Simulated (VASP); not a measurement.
# P₂: screened Coulomb integrals of an active space by constrained RPA

P₂, molecule in box, 2 atoms in the cell.

| Functional | Screened Coulomb integral, mean over all pairs of target states (eV) | Bare Coulomb integral, mean over all pairs (eV) | Time (s) |
|---|---|---|---|
| LDA | 5.75 | 9.53 | 16 |
| PBE | 5.81 | 9.53 | 16 |
| r2SCAN | 6.20 | 9.52 | 39 |
| PBE0 | 6.70 | 9.47 | 23 |
| HSE06 | 6.30 | 9.47 | 34 |

Limits: states of equal energy are mixed arbitrarily, so only means over all pairs are fixed, not single integrals; the molecule sits in a small periodic box, and no larger one was tried.

## Input of the first row

INCAR.step1:
```
ALGO = Normal
EDIFF = 1E-7
ENCUT = 350
GGA = CA
ISMEAR = -1
LASPH = T
LCHARG = F
LWAVE = T
NELM = 150
PREC = Accurate
SIGMA = 0.02
```

INCAR.step2, as INCAR.step1 but for:
```
- ALGO = Normal
- NELM = 150
+ ALGO = Exact
+ LOPTICS = T
+ NBANDS = 125
+ NELM = 1
```

INCAR.step3:
```
ALGO = CRPA
ENCUT = 350
ENCUTGW = 90
GGA = CA
ISMEAR = -1
LASPH = T
LCHARG = F
LOCALIZED_BASIS = BLOCH
LWAVE = F
NBANDS = 128
NCRPA_BANDS = 4 5 6 7
NTARGET_STATES = 4 5 6 7
PREC = Accurate
PRECFOCK = Fast
SIGMA = 0.02
```

KPOINTS:
```
k-points
0
Gamma
  1 1 1
```

POSCAR:
```
P
1.0
    5.0000000000      0.0000000000      0.0000000000
    0.0000000000      5.0000000000      0.0000000000
    0.0000000000      0.0000000000      6.8900000000
P
2
Direct
    0.5000000000      0.5000000000      0.3625979600
    0.5000000000      0.5000000000      0.6374020400
```

Commands (each step's output is kept before the next begins):
```
cat potpaw_LDA.64/P_GW/POTCAR > POTCAR
cp INCAR.step1 INCAR
mpirun -np 4 vasp_std > vasp.out
cp INCAR.step2 INCAR
mpirun -np 4 vasp_std > vasp.out
cp INCAR.step3 INCAR
mpirun -np 4 vasp_std > vasp.out
```

Changes of the last row against the first:
```
(all steps)
- GGA = CA
+ GGA = PE
+ LHFCALC = True
+ HFSCREEN = 0.2
- cat potpaw_LDA.64/P_GW/POTCAR > POTCAR
+ cat potpaw_PBE.64/P_GW/POTCAR > POTCAR
```

VASP 6.6.1 took 16 s on 4 cores (Intel Xeon Platinum 8488C (Sapphire Rapids)), a shared host.
